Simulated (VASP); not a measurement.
# MoSeS: single point with PBEsol+D4

Slab: MoSeS, a slab with vacuum.

```
S Mo Se
1.0
     3.23560    0.00000    0.00000
    -1.61780    2.80211    0.00000
     0.00000    0.00000   24.52000
S Mo Se
1 1 1
Direct
  0.33333 0.66667 0.55530
  0.00000 0.00000 0.61666
  0.33333 0.66667 0.68535
```

The cell was built by a generator and needn't be a form met in nature.

* Program: VASP 6.6.1
* Task: single point
* Functional: PBEsol
* Dispersion: D4
* Potentials or basis: VASP PAW PBE potentials, release 64 (S, Mo_sv, Se)
* Cutoff: 520 eV
* k mesh: 12 × 12 × 1
* Occupations: gaussian, width 0.04 eV
* Spin: no spin polarisation
* Dipole correction: yes
* Further INCAR settings: ALGO = Normal; EDIFF = 1e-07; NBANDS = 20

```json
{"Largest force": "0.105 eV/Å", "Band gap on the k mesh": "1.50 eV, indirect (least direct gap 1.58 eV)", "Dispersion energy per atom": "-0.175 eV", "Ionisation potential of the upper face": "5.30 eV"}
```

Forces in eV/Å, atoms in the order of the input:
```
S    0.000  0.000 -0.105
Mo   0.000  0.000  0.070
Se   0.000  0.000  0.035
```

Levels at points of the mesh, in eV from the valence-band top:
```csv
k point,band 10,band 11,band 12,band 13,band 14,band 15,band 16,band 17
"(0.00, 0.00, 0.00)",-1.92,-1.31,-1.31,0.00,2.83,2.83,3.20,3.20
"(0.50, 0.00, 0.00)",-3.11,-1.89,-0.83,-0.68,2.06,2.50,3.71,4.28
```

Run time: 63 s on 1 thread of Intel(R) Xeon(R) 6975P-C (Granite Rapids), with other jobs on the host, peak memory 0.36 GiB.

Caveat: the PAW data sets were made with another functional, which shifts forces and pressure a little. A hybrid or GW would open this gap; PBEsol tends to underestimate it.
